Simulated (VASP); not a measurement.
# SiC (Moissanite) with LDA: from relaxation to properties, part 2 of 4

Wanted: the relaxed cell of SiC (Moissanite) and its properties. The start is a cell from a database of measured crystal structures.

VASP 6.6.1; LDA; plane waves and PAW (Si, C).

So far, gap on the k-mesh (eV): step 2 (full relaxation (LDA)) 2.28. The relaxed cell has a = 3.058, c = 5.019 Å (conventional setting).

## Step 4: Density, ELF and potential (LDA)

A single point on the relaxed cell gives a clean self-consistent state, with density, ELF and potential written out.

INCAR

```
SYSTEM = SiC
PREC = Accurate
ENCUT = 520
EDIFF = 1E-06
NELM = 100
ISMEAR = 0
SIGMA = 0.05
LREAL = .FALSE.
ALGO = Normal
GGA = CA
NBANDS = 14
LORBIT = 11
LWAVE = .FALSE.
LCHARG = .TRUE.
ISIF = 2
LELF = .TRUE.
LVHAR = .TRUE.
```

POSCAR

```
SiC
1.0
    3.0581022093      0.0000000000      0.0000000000
   -1.5290511047      2.6483942006      0.0000000000
    0.0000000000      0.0000000000      5.0190891393
Si C
2 2
Direct
    0.3333333333      0.6666666667      0.0045990563
    0.6666666667      0.3333333333      0.5045990563
    0.3333333333      0.6666666667      0.3804009437
    0.6666666667      0.3333333333      0.8804009437
```

KPOINTS

```
Automatic mesh
0
Gamma
10 10 6
0 0 0
```

The projector-augmented-wave data sets are Si and C (LDA family, release 64).

Started as:

```console
> mpirun -np 4 vasp_std
```

Log:

```text
[banner, memory and clock lines left out]
running    4 mpi-ranks, on    1 nodes
 distrk:  each k-point on    4 cores,    1 groups
 distr:  one band on    1 cores,    4 groups

 POSCAR found type information on POSCAR SiC
 POSCAR found :  2 types and       4 ions
 LDA part: xc-table for (Slater(with rela. corr.)+CA(PZ))
 , standard interpolation
|                                                                             |
|           W    W    AA    RRRRR   N    N  II  N    N   GGGG   !!!           |
|           W    W   A  A   R    R  NN   N  II  NN   N  G    G  !!!           |
|           W    W  A    A  R    R  N N  N  II  N N  N  G       !!!           |
|           W WW W  AAAAAA  RRRRR   N  N N  II  N  N N  G  GGG   !            |
|           WW  WW  A    A  R   R   N   NN  II  N   NN  G    G                |
|           W    W  A    A  R    R  N    N  II  N    N   GGGG   !!!           |
|                                                                             |
|     The number of bands has been changed from the values supplied in        |
|     The orbitals not found in the WAVECAR file will be initialized with     |
|     random numbers, which is usually adequate. For correlated               |
|     calculations, however, you should redo the groundstate calculation.     |
|     I found NBANDS = 14. Now, NBANDS = 16.                                  |
|                                                                             |

 POSCAR, INCAR and KPOINTS ok, starting setup
 FFT: planning ... GRIDC
 FFT: planning ... GRID_SOFT
 FFT: planning ... GRID
 WAVECAR not read
 entering main loop
       N       E                     dE             d eps       ncg     rms          rms(c)
DAV:   1     0.221293570553E+02    0.22129E+02   -0.71553E+03  1792   0.894E+02
DAV:   2    -0.349741011130E+02   -0.57103E+02   -0.51695E+02  2608   0.159E+02
DAV:   3    -0.374520034235E+02   -0.24779E+01   -0.24678E+01  2416   0.304E+01
DAV:   4    -0.374713385299E+02   -0.19335E-01   -0.19332E-01  2112   0.335E+00
DAV:   5    -0.374715376404E+02   -0.19911E-03   -0.19911E-03  2424   0.317E-01    0.131E+01
DAV:   6    -0.334325230474E+02    0.40390E+01   -0.71866E+00  2256   0.165E+01    0.605E+00
DAV:   7    -0.333217843571E+02    0.11074E+00   -0.12204E+00  2544   0.645E+00    0.249E+00
DAV:   8    -0.332816554631E+02    0.40129E-01   -0.64009E-02  2088   0.152E+00    0.715E-01
DAV:   9    -0.332758456103E+02    0.58099E-02   -0.81739E-03  2280   0.620E-01    0.111E-01
DAV:  10    -0.332759108952E+02   -0.65285E-04   -0.59444E-04  2048   0.150E-01    0.615E-02
DAV:  11    -0.332759164375E+02   -0.55423E-05   -0.19478E-05  2416   0.324E-02    0.171E-02
DAV:  12    -0.332759157074E+02    0.73010E-06   -0.54617E-06  2232   0.143E-02
   1 F= -.33275916E+02 E0= -.33275916E+02  d E =-.277884E-17
```

Run time: 4.4 s. Hardware: 4 MPI ranks of Intel Xeon 6975P-C (Granite Rapids), shared host; peak memory 0.46 GiB; 14 s of CPU time.

From OUTCAR (step 4):

```text
 Found     56 irreducible k-points:

   k-points           NKPTS =     56   k-points in BZ     NKDIM =     56   number of bands    NBANDS=     16

   NELECT =      16.0000    total number of electrons

 E-fermi :   8.6938

 k-point     1 :       0.0000    0.0000    0.0000
  band No.  band energies     occupation
    ...
      4       7.0905      2.00000
      5       7.0905      2.00000
      6       8.2994      2.00000
      7       8.4147      2.00000
      8       8.4147      2.00000
      9      13.3247      0.00000
     10      14.8172      0.00000
     11      15.0707      0.00000
     12      15.0707      0.00000
     13      16.2159      0.00000
    ...

 k-point     2 :       0.1000   -0.0000    0.0000
  band No.  band energies     occupation
    ...
      4       6.1411      2.00000
      5       6.7903      2.00000
      6       7.7829      2.00000
      7       8.1822      2.00000
      8       8.3179      2.00000
      9      13.7430      0.00000
     10      14.6959      0.00000
     11      15.2735      0.00000
     12      15.4259      0.00000
     13      16.3669      0.00000
    ...

  Total       -0.0024209     -0.0024209     -0.0026208      0.0000000      0.0000000      0.0000000
  in kB       -0.0954183     -0.0954183     -0.1032950      0.0000000      0.0000000      0.0000000
  external PRESSURE =      -0.0980439 kB  Pullay stress =       0.0000000 kB

 POSITION                                       TOTAL-FORCE (eV/Angst)
 -----------------------------------------------------------------------------------
     -0.00000      1.76560      0.02308         0.000000     -0.000000      0.000054
      1.52905      0.88280      2.53263        -0.000000      0.000000      0.000054
     -0.00000      1.76560      1.90927         0.000000     -0.000000     -0.000054
      1.52905      0.88280      4.41881        -0.000000      0.000000     -0.000054
 -----------------------------------------------------------------------------------
    total drift:                               -0.000000      0.000000     -0.000099

  FREE ENERGIE OF THE ION-ELECTRON SYSTEM (eV)
  ---------------------------------------------------
  free  energy   TOTEN  =       -33.2759157074 eV

  energy  without entropy=      -33.2759157074  energy(sigma->0) =      -33.27591571

 total charge
# of ion       s       p       d       tot
------------------------------------------
    1        0.716   0.991   0.000   1.707
    2        0.716   0.991   0.000   1.707
    3        0.830   1.729   0.000   2.559
    4        0.830   1.729   0.000   2.559
--------------------------------------------------
tot          3.092   5.440   0.000   8.533

[... 8 parts as in an earlier step ...]

[... 5 further parts left out ...]
```

Numbers from this step:

```yaml
scf_cycles: 12
bands: 16
fermi_energy: 8.694 eV
pressure: -0.009804 GPa
gap_on_the_k_mesh: 2.278 eV
least_direct_gap_on_the_k_mesh: 3.907 eV
```

Valence electrons inside each PAW sphere by angular momentum. Sphere charges, by row:

```csv
atom,s (e),p (e),d (e),tot (e)
Si1,0.716,0.991,0,1.707
Si2,0.716,0.991,0,1.707
C3,0.83,1.729,0,2.559
C4,0.83,1.729,0,2.559
```

Electrostatic potential energy in the ac plane at fractional y = 0.333, with atoms of Si and C within 0.2 Å of it. With pseudopotentials it is smooth inside the atoms' cores, unlike the true potential.

Ten even steps from '0' (-85 eV) to '9' (2 eV):
```
9888899985445799
9998999864554589
9999999854785479
9999999864564589
9999999975444699
9999999997667899
9999999999889999
9999999999888999
9999999987777899
9999999874334689
9999998741001368
9999998620000158
9999998620000148
9999998630000258
9999999752001478
9999999875445689
9999999988778899
9999999999999999
9999999999999999
9999999999999999
9999999999999999
9999999999999999
9999999999999999
9988899999999999
9888899999999999
9888889998778999
```
Columns run along a (3.1 Å; values clipped at the 3rd and 97th percentile), rows up along c (5.0 Å). Atoms in or near the plane, at fractional coordinates: Si at (0.67, 0.50), C at (0.67, 0.88).

Valence density in the ac plane at fractional y = 0.333, with atoms of Si and C within 0.2 Å of it. It is the smooth field of the valence electrons, not physical close to the nuclei.

Values in e/Å³, 22 rows by 16 columns, each cell a mean:
```
 0.5  0.4  0.3  0.3  0.4  0.5  0.6  0.9  1.2  1.5  1.6  1.6  1.5  1.3  1.0  0.7
 0.5  0.4  0.3  0.3  0.4  0.5  0.7  1.0  1.4  1.7  1.7  1.6  1.8  1.6  1.1  0.8
 0.5  0.3  0.3  0.3  0.3  0.4  0.6  1.0  1.4  1.7  1.6  1.6  1.7  1.5  1.1  0.7
 0.4  0.3  0.2  0.2  0.2  0.3  0.5  0.8  1.2  1.6  1.7  1.7  1.6  1.3  0.9  0.6
 0.3  0.2  0.1  0.1  0.2  0.2  0.4  0.6  0.9  1.2  1.5  1.5  1.3  1.0  0.7  0.4
 0.2  0.1  0.1  0.1  0.1  0.2  0.3  0.4  0.6  0.9  1.1  1.1  1.0  0.7  0.5  0.3
 0.2  0.1  0.1  0.1  0.1  0.2  0.2  0.4  0.5  0.7  0.8  0.8  0.7  0.6  0.4  0.3
 0.2  0.1  0.1  0.1  0.1  0.2  0.2  0.3  0.4  0.5  0.6  0.6  0.6  0.5  0.4  0.3
 0.2  0.2  0.2  0.2  0.2  0.2  0.3  0.3  0.4  0.4  0.3  0.3  0.3  0.4  0.3  0.3
 0.3  0.3  0.3  0.3  0.3  0.3  0.4  0.4  0.3  0.2  0.0  0.0  0.1  0.3  0.4  0.4
 0.4  0.4  0.4  0.4  0.4  0.4  0.5  0.4  0.3  0.1 -0.1 -0.1  0.0  0.3  0.4  0.5
 0.5  0.5  0.5  0.5  0.5  0.5  0.5  0.5  0.4  0.2  0.0  0.0  0.1  0.4  0.5  0.5
 0.5  0.5  0.5  0.5  0.5  0.5  0.5  0.5  0.5  0.3  0.2  0.2  0.3  0.4  0.5  0.5
 0.5  0.5  0.5  0.5  0.5  0.5  0.5  0.4  0.4  0.3  0.3  0.3  0.3  0.4  0.4  0.4
 0.4  0.4  0.4  0.4  0.4  0.4  0.4  0.3  0.3  0.3  0.2  0.2  0.3  0.3  0.3  0.3
 0.3  0.3  0.3  0.3  0.3  0.3  0.3  0.2  0.2  0.2  0.2  0.2  0.2  0.2  0.2  0.2
 0.2  0.2  0.3  0.3  0.2  0.2  0.2  0.2  0.1  0.1  0.1  0.1  0.1  0.1  0.2  0.2
 0.2  0.2  0.2  0.2  0.2  0.2  0.2  0.1  0.1  0.1  0.1  0.1  0.1  0.1  0.1  0.2
 0.2  0.2  0.2  0.2  0.2  0.2  0.2  0.2  0.2  0.2  0.2  0.2  0.2  0.2  0.2  0.2
 0.2  0.2  0.2  0.2  0.2  0.2  0.2  0.3  0.3  0.3  0.3  0.3  0.3  0.3  0.3  0.2
 0.3  0.3  0.3  0.2  0.3  0.3  0.4  0.4  0.5  0.5  0.5  0.5  0.5  0.5  0.4  0.4
 0.4  0.4  0.3  0.3  0.3  0.4  0.5  0.6  0.8  0.9  1.0  1.0  0.9  0.8  0.7  0.5
```
Columns run along a (3.1 Å), rows up along c (5.0 Å). Atoms in or near the plane, at fractional coordinates: Si at (0.67, 0.50), C at (0.67, 0.88).

ELF in the ac plane at fractional y = 0.333, with atoms of Si and C within 0.2 Å of it. It is the smooth field of the valence electrons, not physical close to the nuclei.

Ten even steps from '0' (0.01) to '9' (0.93):
```
8644589987546899
8644689985113789
8643578873001688
7532467874102688
6322357776556777
4211246788888876
3100125789999875
2100024689999875
2100123579999864
2211223456887543
4433344332332234
6655666421000246
8776777641000367
8877788752001478
8877788863112578
8777778764213578
7666677654223567
6666665543222345
4555544321111223
3455442110000112
2344432100000011
2333322111001111
2233322222222222
4322344555555555
6432467777767777
8643578887777888
```
Columns run along a (3.1 Å), rows up along c (5.0 Å). Atoms in or near the plane, at fractional coordinates: Si at (0.67, 0.50), C at (0.67, 0.88).

In this run the pressure is -0.01 GPa, small enough to go on; single stress components reach 0.01 GPa.

## Step 5: Band structure (LDA)

The mesh alone shows little of the dispersion and can miss band extrema, so KPOINTS_OPT adds a path through the symmetry points after the self-consistent cycle.

INCAR

```
SYSTEM = SiC
PREC = Accurate
ENCUT = 520
EDIFF = 1E-06
NELM = 100
ISMEAR = 0
SIGMA = 0.05
LREAL = .FALSE.
ALGO = Normal
GGA = CA
NBANDS = 22
LORBIT = 11
LWAVE = .FALSE.
LCHARG = .FALSE.
KPAR = 4
```

POSCAR is that of step 4.

KPOINTS is that of step 4.

KPOINTS_OPT

```
Line mode
16
Line-mode
Reciprocal
  0.00000000   0.00000000   0.00000000 GAMMA
  0.50000000   0.00000000   0.00000000 M

  0.50000000   0.00000000   0.00000000 M
  0.33333333   0.33333333   0.00000000 K

  0.33333333   0.33333333   0.00000000 K
  0.00000000   0.00000000   0.00000000 GAMMA

  0.00000000   0.00000000   0.00000000 GAMMA
  0.00000000   0.00000000   0.50000000 A

  0.00000000   0.00000000   0.50000000 A
  0.50000000   0.00000000   0.50000000 L

  0.50000000   0.00000000   0.50000000 L
  0.33333333   0.33333333   0.50000000 H

  0.33333333   0.33333333   0.50000000 H
  0.00000000   0.00000000   0.50000000 A

  0.50000000   0.00000000   0.50000000 L
  0.50000000   0.00000000   0.00000000 M

  0.33333333   0.33333333   0.00000000 K
  0.33333333   0.33333333   0.50000000 H
```

Started as:

```console
> mpirun -np 4 vasp_std
```

Log:

```text
[... set-up lines as in an earlier step ...]
 entering main loop
       N       E                     dE             d eps       ncg     rms          rms(c)
DAV:   1     0.165164652125E+02    0.16516E+02   -0.67539E+03  2464   0.653E+02
DAV:   2    -0.354845470556E+02   -0.52001E+02   -0.48669E+02  3136   0.135E+02
DAV:   3    -0.374605948233E+02   -0.19760E+01   -0.19598E+01  3116   0.214E+01
DAV:   4    -0.374714691801E+02   -0.10874E-01   -0.10873E-01  2898   0.198E+00
DAV:   5    -0.374715397942E+02   -0.70614E-04   -0.70614E-04  3120   0.151E-01    0.131E+01
DAV:   6    -0.334390014506E+02    0.40325E+01   -0.42687E+00  2856   0.120E+01    0.584E+00
DAV:   7    -0.333214002417E+02    0.11760E+00   -0.95998E-01  3118   0.480E+00    0.253E+00
DAV:   8    -0.332802333233E+02    0.41167E-01   -0.41052E-02  2866   0.103E+00    0.626E-01
DAV:   9    -0.332758568647E+02    0.43765E-02   -0.39804E-03  3132   0.388E-01    0.101E-01
DAV:  10    -0.332759099631E+02   -0.53098E-04   -0.52824E-04  2790   0.106E-01    0.641E-02
DAV:  11    -0.332759160634E+02   -0.61002E-05   -0.16334E-05  3048   0.217E-02    0.187E-02
DAV:  12    -0.332759155122E+02    0.55118E-06   -0.29522E-06  2984   0.932E-03
   1 F= -.33275916E+02 E0= -.33275916E+02  d E =-.192619E-17
 Start KPOINTS_OPT (optional k-point list driver)
k-point batch [1-56\144]
       N       E                     dE             ncg
DAV:   1     0.520370412502E+04   -0.17049E+05     2464
DAV:   2     0.240321584735E+04   -0.28005E+04     3204
DAV:   3     0.229020234825E+04   -0.11301E+03     3054
DAV:   4     0.228960858197E+04   -0.59377E+00     2792
DAV:   5     0.228960476753E+04   -0.38144E-02     3128
DAV:   6     0.228960473094E+04   -0.36590E-04     2882
DAV:   7     0.228960473058E+04   -0.35839E-06     2654
[...]
k-point batch [113-144\144]
       N       E                     dE             ncg
DAV:   1     0.161033014309E+05   -0.19165E+05     1408
DAV:   2     0.146057468394E+05   -0.14976E+04     1862
DAV:   3     0.145558668446E+05   -0.49880E+02     1784
DAV:   4     0.145556263586E+05   -0.24049E+00     1696
DAV:   5     0.145556249311E+05   -0.14275E-02     1794
DAV:   6     0.145556249190E+05   -0.12082E-04     1740
DAV:   7     0.145556249189E+05   -0.10279E-06     1526
```

Run time: 10 s. Hardware: 4 MPI ranks; peak memory 0.73 GiB; 37 s of CPU time.

From OUTCAR (step 5):

```text
   k-points           NKPTS =     56   k-points in BZ     NKDIM =     56   number of bands    NBANDS=     22

   NELECT =      16.0000    total number of electrons

 E-fermi :   8.6953

 k-point     1 :       0.0000    0.0000    0.0000
  band No.  band energies     occupation
    ...
      4       7.0904      2.00000
      5       7.0904      2.00000
      6       8.2993      2.00000
      7       8.4146      2.00000
      8       8.4146      2.00000
      9      13.3247      0.00000
     10      14.8171      0.00000
     11      15.0707      0.00000
     12      15.0707      0.00000
     13      16.2159      0.00000
    ...

  Total       -0.0019440     -0.0019440     -0.0020242      0.0000000      0.0000000      0.0000000
  in kB       -0.0766197     -0.0766197     -0.0797801      0.0000000      0.0000000      0.0000000
  external PRESSURE =      -0.0776732 kB  Pullay stress =       0.0000000 kB

 POSITION                                       TOTAL-FORCE (eV/Angst)
 -----------------------------------------------------------------------------------
     -0.00000      1.76560      0.02308         0.000000     -0.000000     -0.000013
      1.52905      0.88280      2.53263        -0.000000      0.000000     -0.000013
     -0.00000      1.76560      1.90927         0.000000     -0.000000      0.000013
      1.52905      0.88280      4.41881        -0.000000      0.000000      0.000013
 -----------------------------------------------------------------------------------
    total drift:                               -0.000000      0.000000      0.000122

  FREE ENERGIE OF THE ION-ELECTRON SYSTEM (eV)
  ---------------------------------------------------
  free  energy   TOTEN  =       -33.2759155122 eV

  energy  without entropy=      -33.2759155122  energy(sigma->0) =      -33.27591551

[... 9 parts as in an earlier step ...]

[... 7 further parts left out ...]
```

This step gave:

```yaml
bands: 22
fermi_energy: 8.695 eV
pressure: -0.007767 GPa
least_gap_on_mesh_and_path: 2.118 eV
least_direct_gap_on_mesh_and_path: 3.907 eV
conduction_bottom_at_k: 0.3333, 0.3333, 0
```

The electronic bands at the labelled points (eV, zero at the valence-band top; v1 is the highest filled band, c1 the lowest empty one):

```csv
point,v4,v3,v2,v1,c1,c2,c3,c4
Γ,-1.32,-0.12,0.00,0.00,4.91,6.40,6.66,6.66
0.53 of the way,-3.22,-2.65,-1.18,-0.67,3.85,5.56,7.42,7.62
M,-5.51,-3.37,-3.36,-1.20,2.71,4.16,6.94,7.10
0.47 of the way,-5.41,-4.67,-3.42,-2.43,3.18,4.86,7.57,8.45
K,-6.24,-4.11,-4.11,-3.90,2.12,8.10,8.83,8.83
0.47 of the way,-4.47,-3.05,-1.66,-1.44,4.72,5.83,7.10,7.22
Γ,-1.32,-0.12,0.00,0.00,4.91,6.40,6.66,6.66
0.47 of the way,-1.18,-1.18,-0.20,-0.20,5.15,6.76,6.76,7.15
A,-0.72,-0.72,-0.72,-0.72,5.98,5.98,7.34,7.34
0.53 of the way,-3.00,-3.00,-1.82,-1.82,4.30,4.30,7.19,7.19
L,-2.47,-2.47,-2.35,-2.35,3.25,3.25,5.23,5.23
0.47 of the way,-4.16,-4.16,-1.95,-1.95,4.18,4.18,6.22,6.22
H,-5.76,-5.76,-1.75,-1.75,5.10,5.10,5.93,5.93
0.47 of the way,-3.22,-3.22,-2.55,-2.55,5.07,5.07,7.51,7.51
A,-0.72,-0.72,-0.72,-0.72,5.98,5.98,7.34,7.34
jump to L,-2.47,-2.47,-2.35,-2.35,3.25,3.25,5.23,5.23
0.53 of the way,-4.31,-3.16,-2.46,-1.59,3.00,3.30,6.72,7.24
M,-5.51,-3.37,-3.36,-1.20,2.71,4.16,6.94,7.10
jump to K,-6.24,-4.11,-4.11,-3.90,2.12,8.10,8.83,8.83
0.47 of the way,-6.63,-4.53,-2.96,-2.96,3.23,6.77,6.77,7.82
H,-5.76,-5.76,-1.75,-1.75,5.10,5.10,5.93,5.93
```

Of the projections kept (Si, C), the largest for each band there, as a share of the weight inside these atoms' spheres; weight between the spheres isn't counted:

```csv
point,v4,v3,v2,v1,c1,c2,c3,c4
Γ,C 0.71,C 0.88,C 0.91,C 0.91,Si 0.59,C 0.64,Si 1.00,Si 1.00
M,Si 0.52,C 0.58,C 0.58,C 0.72,Si 0.81,C 0.82,Si 0.51,Si 0.91
K,Si 0.56,C 0.56,C 0.56,C 0.61,Si 0.77,C 0.99,C 0.80,C 0.80
Γ,C 0.71,C 0.88,C 0.91,C 0.91,Si 0.59,C 0.64,Si 1.00,Si 1.00
A,C 0.79,C 0.79,C 0.79,C 0.79,Si 0.66,Si 0.66,Si 0.93,Si 0.93
L,C 0.63,C 0.63,C 0.67,C 0.67,Si 0.59,Si 0.59,Si 0.84,Si 0.84
```

The path lowers the gap by 0.16 eV against the mesh alone, so a band edge lies off the mesh.

On this path the gap is indirect, 2.12 eV, with the valence top at Γ and the conduction bottom at K. The least direct gap is 3.91 eV.

(Part 2 of 4 ends here.)

[Lines on the potential files, build, host, timing and source positions are cut from VASP's logs without a mark.]

[Logs are printed without paths, hosts, clocks, repeated set-up lines and the standing remarks that a program may print on its own settings, such as how far it seeks lower states.]

[Hosts, paths, dates, database ids (printed as entryN), source tags and the programs' standing remarks are cut or masked in the printed files.]

[A measured line is paired with the nearest computed mode of its activity, which favours agreement.]

[In band tables of VASP the shares of atoms and orbitals are scaled to a sum of 1 inside the atoms' spheres.]
